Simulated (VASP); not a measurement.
Consider the following.

```xyz
6
Lattice="1.6432 -2.8461 0.0000 1.6432 2.8461 0.0000 0.0000 0.0000 12.8560" Properties=species:S:1:pos:R:3 pbc="T T T"
Mo     1.6432     0.9487     3.2140
Mo     1.6432    -0.9487     9.6420
S      1.6432     0.9487    11.2250
S      1.6432    -0.9487     4.7970
S      1.6432    -0.9487     1.6310
S      1.6432     0.9487     8.0589
```

Level of theory: vdW-DF2, VASP's PBE PAW potentials (set 64) (plane waves; VASP). Run with 520 eV cut-off, 9×9×2 Γ-centred mesh, tetrahedra with Blöchl corrections, potentials Mo_sv S.

Tabulate the total density of states (states/eV per cell) against energy (eV; zero at the valence-band maximum or, without a gap, the Fermi level). Stop at 1.30 eV, since the run has only 31 bands for 52 electrons and so misses states higher up.

```
E (eV) | DOS (states/eV)
    -9.98 |  0.00
    -9.78 |  0.00
    -9.48 |  0.00
    -9.28 |  0.00
    -8.98 |  0.00
    -8.77 |  0.00
    -8.57 |  0.00
    -8.27 |  0.00
    -8.07 |  0.00
    -7.77 |  0.00
    -7.56 |  0.00
    -7.36 |  0.00
    -7.06 |  0.00
    -6.86 |  0.00
    -6.66 |  0.00
    -6.36 |  0.00
    -6.15 |  0.00
    -5.85 | # 0.27
    -5.65 | ####### 2.80
    -5.45 | ############## 5.39
    -5.15 | ############### 5.62
    -4.94 | ################ 6.09
    -4.64 | ####### 2.73
    -4.44 | ######## 2.90
    -4.24 | ################### 7.03
    -3.94 | #################### 7.60
    -3.73 | ######### 3.24
    -3.43 | ############################ 10.3
    -3.23 | ############### 5.50
    -3.03 | ########### 3.97
    -2.73 | ######## 3.01
    -2.53 | ################# 6.33
    -2.32 | ########################### 10.2
    -2.02 | ############# 4.84
    -1.82 | ################# 6.19
    -1.52 | #### 1.51
    -1.32 | ########### 4.23
    -1.11 | #################### 7.46
    -0.81 | ######## 3.09
    -0.61 | ## 0.92
    -0.31 | # 0.41
    -0.11 |  0.07
     0.10 |  0.00
     0.40 |  0.00
     0.60 |  0.00
     0.90 | ## 0.67
     1.10 | ############ 4.39
     1.30 | ############################## 11.2
```
Within 2 eV below the valence-band maximum the largest weight inside VASP's projection spheres is Mo d, then S p.

The compound is MoS2 in the 2H layered structure. It was relaxed first, which changed the volume by +13 %.
